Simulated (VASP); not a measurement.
**IrCl2 under several levels and settings**

Aim: see what IrCl2 gives as the level of theory, the job and the settings change. The steps: rough relaxation of the start cell, second relaxation, reference run, full relaxation (PBEsol, cell expanded, through ASE) and full relaxation (PBE + TS/HI + U, atoms displaced, through ASE). The cell is generated by rule, not measured, and may not be a known phase.

Main program and level: VASP 6.6.1; PBE, no spin polarisation; plane waves and PAW (Ir, Cl), in the first sound run; inputs show where later runs differ.

Most raw output is cut from this account.

## Step 1: Starting point

Before any relaxation, the start is as follows. It takes space group P4/mmm (No. 123, tetragonal). Conventional cell: a = 3.191 Å, b = 3.191 Å, c = 6.703 Å, α = 90.00°, β = 90.00°, γ = 90.00°. Ir has 2 Cl at 1.66 Å nearest. Nearest to Cl lie 1 Ir at 1.66 Å. Farther neighbours and most contacts between anions are not listed.

Structure file:

```cif
data_structure
_symmetry_space_group_name_H-M 'P 1'
_symmetry_Int_Tables_number 1
_cell_length_a 3.1912
_cell_length_b 3.1912
_cell_length_c 6.7033
_cell_angle_alpha 90.000
_cell_angle_beta 90.000
_cell_angle_gamma 90.000
_cell_volume 68.26
loop_
_atom_site_label
_atom_site_type_symbol
_atom_site_fract_x
_atom_site_fract_y
_atom_site_fract_z
_atom_site_occupancy
Ir1 Ir 0.50000 0.50000 0.00000 1
Cl2 Cl 0.50000 0.50000 0.24820 1
Cl3 Cl 0.50000 0.50000 0.75180 1
```

## Step 2: Rough relaxation of the start cell

The start is only an estimate, so a cheap relaxation brings it near a minimum before any careful run. PBE, the usual starting point, adds the gradient of the density.

INCAR

```
SYSTEM = IrCl2
PREC = Normal
ENCUT = 400
EDIFF = 1E-05
NELM = 60
ISMEAR = -1
SIGMA = 0.05
LREAL = .FALSE.
ALGO = Fast
GGA = PE
NBANDS = 17
LORBIT = 11
LWAVE = .FALSE.
LCHARG = .FALSE.
IBRION = 2
NSW = 40
ISIF = 3
EDIFFG = -0.04
```

POSCAR

```
IrCl2
1.0
    3.1911837800      0.0000000000      0.0000000000
    0.0000000000      3.1911837800      0.0000000000
    0.0000000000      0.0000000000      6.7033176600
Ir Cl
1 2
Direct
    0.5000000000      0.5000000000      0.0000000000
    0.5000000000      0.5000000000      0.2481988400
    0.5000000000      0.5000000000      0.7518011600
```

KPOINTS

```
Automatic mesh
0
Gamma
5 5 3
0 0 0
```

PAW data sets: Ir and Cl (PBE family, release 64).

Run with:

```
$ mpirun -np 1 vasp_std
```

Elapsed: 2.1 min, on 1 MPI rank of Intel Xeon Platinum 8259CL at 2.50GHz (Skylake/Cascade Lake), shared host; peak memory 0.14 GiB.

The relaxation used up its NSW steps before forces and stress met EDIFFG.

The next step goes on from the cell that it reached.

## Step 3: Second relaxation

A relaxation keeps the plane waves of the cell it began with, so it is repeated from the new cell, on a basis made for it. The mesh changes with the cell too.

INCAR is that of step 2.

POSCAR

```
IrCl2
1.0
    2.8938210489      0.0000000000      0.0000000000
    0.0000000000      2.8938210489      0.0000000000
    0.0000000000      0.0000000000      9.2781105683
Ir Cl
1 2
Direct
    0.5000000000      0.5000000000      0.0000000000
    0.5000000000      0.5000000000      0.2363633041
    0.5000000000      0.5000000000      0.7636366959
```

KPOINTS

```
Automatic mesh
0
Gamma
6 6 2
0 0 0
```

Run with:

```
$ mpirun -np 1 vasp_std
```

Elapsed: 19 s, on 1 MPI rank; peak memory 0.13 GiB.

This run has no spin polarisation, although Ir can carry a moment. Its electron count is odd, so without a moment it is a metal by construction. The k-mesh is coarse for a metal. The bonds form layers, held to each other by dispersion, which PBE lacks, so the spacing between them is unreliable. LASPH is off, so gradient terms of the non-spherical density inside the spheres are left out; for open d or f shells this can shift gaps and moments. This relaxation is a rough one on cheap settings, only to bring the start near its minimum. The run keeps the 16 symmetry operations of its start, so it cannot find a distortion of lower symmetry.

Step by step:

```tsv
step	energy less that of the first step (eV)	largest force (eV/Å)	pressure (GPa)	volume (Å³)
1	0.0000	0.0777	0.69	77.70
2	-0.0006	0.1863	-0.53	78.96
3	-0.0017	0.0638	-0.04	78.38
4	-0.0023	0.0658	-0.02	79.03
5	-0.0027	0.0108	0.03	78.77
```

```tsv
conventional cell, symmetrised	before	after	change
a (Å)	2.894	2.913	+0.7 %
b (Å)	2.894	2.913	+0.7 %
c (Å)	9.278	9.282	+0.0 %
volume (Å³/atom)	25.90	26.26	+1.4 %
```

The relaxed structure:

```xyz
3
Lattice="2.9132 0.0000 0.0000 0.0000 2.9132 0.0000 0.0000 0.0000 9.2816" Properties=species:S:1:pos:R:3 pbc="T T T"
Ir    1.4566    1.4566    0.0000
Cl    1.4566    1.4566    2.1955
Cl    1.4566    1.4566    7.0861
```

This step gave:

```yaml
electrons: 23
bands: 17
irreducible_k_points: 20
symmetry_operations: 16
free_energy_toten: -11.92 eV
energy_at_zero_smearing: -11.90 eV
fermi_energy: 1.776 eV
pressure: 0.02549 GPa
metallic: yes
scf_cycles_over_all_ionic_steps: 43
```

It ends with a largest force of 0.011 eV/Å and a pressure of 0.03 GPa.

## Step 4: Reference run

A single point gives energy, forces and stress at these settings.

INCAR

```
SYSTEM = IrCl2
PREC = Accurate
ENCUT = 400
EDIFF = 1E-06
NELM = 100
ISMEAR = -1
SIGMA = 0.05
LREAL = .FALSE.
ALGO = Normal
GGA = PE
NBANDS = 17
LORBIT = 11
LWAVE = .FALSE.
LCHARG = .FALSE.
ISIF = 2
```

POSCAR

```
IrCl2
1.0
    2.9132458750      0.0000000000      0.0000000000
    0.0000000000      2.9132458750      0.0000000000
    0.0000000000      0.0000000000      9.2815951727
Ir Cl
1 2
Direct
    0.5000000000      0.5000000000      0.0000000000
    0.5000000000      0.5000000000      0.2365403886
    0.5000000000      0.5000000000      0.7634596114
```

KPOINTS

```
Automatic mesh
0
Gamma
8 8 3
0 0 0
```

Run with:

```
$ mpirun -np 1 vasp_std
```

Elapsed: 21 s, on 1 MPI rank; peak memory 0.17 GiB.

This step gave:

```yaml
scf_cycles: 15
irreducible_k_points: 30
free_energy_toten: -12.02 eV
energy_at_zero_smearing: -12.01 eV
fermi_energy: 1.657 eV
pressure: -7.10e-5 GPa
```

Force by atom:

```tsv
atom	x (eV/Å)	y (eV/Å)	z (eV/Å)	size
Ir1	0.000	0.000	0.000	0.000
Cl2	0.000	0.000	0.267	0.267
Cl3	0.000	0.000	-0.267	0.267
```

The pressure is 0.00 GPa and the largest force 0.267 eV/Å, so the cell is not at a minimum at these settings.

## Step 5: Full relaxation (PBEsol, cell expanded, through ASE)

This step: PBEsol, no spin polarisation; plane waves and PAW (Ir, Cl); invented cell (VASP 6.6.1).

Properties are meant for the cell that this level of theory prefers, so cell and atoms are relaxed first (ISIF = 3) until forces and stress are small; EDIFFG sets the threshold. PBEsol restores the gradient expansion of exchange and is tuned for the cells of solids.

run.py

```python
import numpy as np
from ase.calculators.vasp import Vasp
from ase import Atoms

atoms = Atoms(['Ir', 'Cl', 'Cl'],
              cell=[[2.98894822, 0.0, 0.0], [0.0, 2.98894822, 0.0], [0.0, 0.0, 9.5227827]],
              scaled_positions=[[0.5, 0.5, 0.0], [0.5, 0.5, 0.23654039], [0.5, 0.5, 0.76345961]],
              pbc=True)

calc = Vasp(
    xc='pbesol',
    pp='PBE',
    prec='Accurate',
    encut=400,
    ediff=1e-06,
    nelm=100,
    ismear=0,
    sigma=0.1,
    lreal=False,
    algo='Normal',
    nbands=17,
    lorbit=11,
    lwave=False,
    lcharg=False,
    ibrion=2,
    nsw=60,
    isif=3,
    ediffg=-0.01,
    pp_version='64',
    setups={'Ir': '', 'Cl': ''},
    kpts=(8, 8, 3),
    gamma=True,
    txt='vasp.out',
)
atoms.calc = calc

print("energy (eV):", round(atoms.get_potential_energy(), 6))
print("Fermi level (eV):", round(calc.get_fermi_level(), 4))
print("forces (eV/A):")
print(np.round(atoms.get_forces(), 4))
print("stress (GPa, Voigt, tension positive):", np.round(atoms.get_stress() * 160.21766, 3))
print("cell (A, degrees):", np.round(atoms.cell.cellpar(), 4))
print("volume (A^3):", round(atoms.get_volume(), 4))
print("positions:")
print(np.round(atoms.get_scaled_positions(), 5))
```

Run with:

```
$ export ASE_VASP_COMMAND="mpirun -np 1 vasp_std"
$ python run.py
```

It took 7.5 min on 1 MPI rank; peak memory 0.18 GiB.

The bonds form layers, held to each other by dispersion, which PBEsol lacks, so the spacing between them is unreliable. The PAW data sets were made with PBE, which is usual practice but a small mismatch for other functionals. After so large a change of volume the plane waves of the start cell no longer fit, so the final stress carries a basis-set error.

Step by step (22 of 40):

```tsv
step	energy less that of the first step (eV)	largest force (eV/Å)	pressure (GPa)	volume (Å³)
1	0.0000	1.1547	-7.40	85.07
3	-0.1782	0.3975	-1.99	79.52
5	-0.2957	0.0368	0.31	73.14
7	-0.2955	0.0916	-0.45	73.74
8	-0.2960	0.0109	-0.02	73.50
10	-0.2961	0.0114	-0.02	73.45
12	-0.2963	0.0140	-0.06	73.25
14	-0.2967	0.0340	-0.20	72.45
16	-0.2967	0.0602	-0.23	71.90
18	-0.2967	0.0608	-0.24	71.89
20	-0.2968	0.0584	-0.26	71.85
21	-0.2968	0.0552	-0.26	71.80
23	-0.2971	0.0377	-0.35	71.48
25	-0.2980	0.0168	-0.64	70.20
27	-0.2996	0.0497	-0.88	68.03
29	-0.3039	0.0778	-0.12	63.88
31	-0.3038	0.0870	-0.06	63.66
33	-0.3043	0.0139	-0.19	63.05
34	-0.3046	0.0094	-0.18	63.13
36	-0.3050	0.0214	0.03	63.84
38	-0.3052	0.0079	-0.05	63.57
40	-0.3052	0.0063	-0.06	63.53
```

```tsv
cell as run	before	after	change
a (Å)	2.989	2.809	-6.0 %
b (Å)	2.989	2.809	-6.0 %
c (Å)	9.523	8.050	-15.5 %
volume (Å³/atom)	28.36	21.18	-25.3 %
```

The atoms that moved most (Å, as changes of fractional coordinates times the final cell):

```tsv
atom	dx	dy	dz	length
Cl2	0.000	0.000	0.291	0.291
Cl3	0.000	0.000	-0.291	0.291
```

Final coordinates:

```xyz
3
Lattice="2.8092 0.0000 0.0000 0.0000 2.8092 0.0000 0.0000 0.0000 8.0502" Properties=species:S:1:pos:R:3 pbc="T T T"
Ir    1.4046    1.4046    0.0000
Cl    1.4046    1.4046    2.1954
Cl    1.4046    1.4046    5.8548
```

Numbers from this step:

```
free energy (TOTEN)             : -13.34 eV
energy at zero smearing         : -13.34 eV
Fermi energy                    : 3.626 eV
pressure                        : -0.06212 GPa
SCF cycles over all ionic steps : 327
```

It ends with a largest force of 0.006 eV/Å and a pressure of -0.06 GPa.

## Step 6: Full relaxation (PBE + TS/HI + U, atoms displaced, through ASE)

This step: PBE with TS/HI, DFT+U (Ir d 6.2 eV), spin-polarised from a ferromagnetic start; plane waves and PAW (Ir, Cl); invented cell (VASP 6.6.1).

Properties are meant for the cell that this level of theory prefers, so cell and atoms are relaxed first (ISIF = 3) until forces and stress are small; EDIFFG sets the threshold. A dispersion term adds the long-range attraction that semilocal functionals lack. TS with iterative Hirshfeld partitioning suits ionic solids better than plain TS. A Hubbard U penalises fractional filling of the localised shell, which semilocal functionals favour.

run.py, as its differences from that of step 5:

```diff
@@ -5,4 +5,4 @@
 atoms = Atoms(['Ir', 'Cl', 'Cl'],
-              cell=[[2.98894822, 0.0, 0.0], [0.0, 2.98894822, 0.0], [0.0, 0.0, 9.5227827]],
-              scaled_positions=[[0.5, 0.5, 0.0], [0.5, 0.5, 0.23654039], [0.5, 0.5, 0.76345961]],
+              cell=[[2.91324588, 0.0, 0.0], [0.0, 2.91324588, 0.0], [0.0, 0.0, 9.28159517]],
+              scaled_positions=[[0.500625, 0.509884, 0.001757], [0.507593, 0.500729, 0.241414], [0.506943, 0.496243, 0.759837]],
               pbc=True)
@@ -10,3 +10,3 @@
 calc = Vasp(
-    xc='pbesol',
+    xc='pbe',
     pp='PBE',
@@ -16,7 +16,19 @@
     nelm=100,
-    ismear=0,
-    sigma=0.1,
+    ismear=-1,
+    sigma=0.02,
     lreal=False,
     algo='Normal',
-    nbands=17,
+    ivdw=21,
+    lnoncollinear=True,
+    nbands=34,
+    gga_compat=False,
+    lasph=True,
+    isym=-1,
+    ldau=True,
+    ldautype=1,
+    ldaul=[2, -1],
+    ldauu=[6.2, 0.0],
+    ldauj=[0.5, 0.0],
+    ldauprint=1,
+    lmaxmix=4,
     lorbit=11,
@@ -30,5 +42,6 @@
     setups={'Ir': '', 'Cl': ''},
-    kpts=(8, 8, 3),
+    kpts=(6, 6, 2),
     gamma=True,
     txt='vasp.out',
+    custom={'MAGMOM': '0.132 -0.089 0.018 -0 -0 -0 0 -0 0'},
 )
```

Run with:

```
$ export ASE_VASP_COMMAND="mpirun -np 1 vasp_ncl"
$ python run.py
```

Elapsed: 46 min, on 1 MPI rank; peak memory 0.41 GiB.

The run was stopped at its time limit, by a STOPCAR file.

By then 1 ionic step had been finished.

More ranks or a longer limit would be the way on, or going on from the last geometry.

## Step 7: Results

| Item | Value |
| --- | --- |
| pressure (PBE, 8×8×3 mesh) | -7.1e-5 GPa (xx, yy, zz: -1.13, -1.13, 2.26) |
| relaxed volume (PBEsol, 8×8×3 mesh, cell expanded) | 21.18 Å³/atom |
| relaxed conventional cell a, b, c (PBEsol, 8×8×3 mesh, cell expanded) | 2.809, 2.809, 8.050 Å |
| space group after relaxing, within 0.02 Å (held by the run) (PBEsol, 8×8×3 mesh, cell expanded) | P4/mmm (No. 123) |

Total energies from different functionals or data sets have different zeros and can't be compared. Second relaxation: The cell grew by 1.4 % in volume. Full relaxation (PBEsol, cell expanded, through ASE): The cell shrank by 25.3 % in volume. From the first step to the last the energy fell by 0.305 eV, and the largest move was 0.29 Å (Cl2 and 1 other atom alike). Spin-orbit coupling is left out, and with elements this heavy it would split and shift bands near the Fermi level. The k-sampling is coarse for a metal, so the Fermi level, pressures and the shape of the cell carry errors. Magnetism was not tested. With an odd electron count and no spin the cell is a metal by construction. The bonds form layers, and without a dispersion term the spacing between them, and what depends on it, is unreliable. No search among competing phases was made. All values are for a static lattice at zero temperature.

[Lines on the potential files, build, host, timing and source positions are cut from VASP's logs without a mark.]

[Logs are printed without paths, hosts, clocks, repeated set-up lines and the standing remarks that a program may print on its own settings, such as how far it seeks lower states.]

[Hosts, paths, dates, database ids (printed as entryN), source tags and the programs' standing remarks are cut or masked in the printed files.]

[A measured line is paired with the nearest computed mode of its activity, which favours agreement.]

[In band tables of VASP the shares of atoms and orbitals are scaled to a sum of 1 inside the atoms' spheres.]
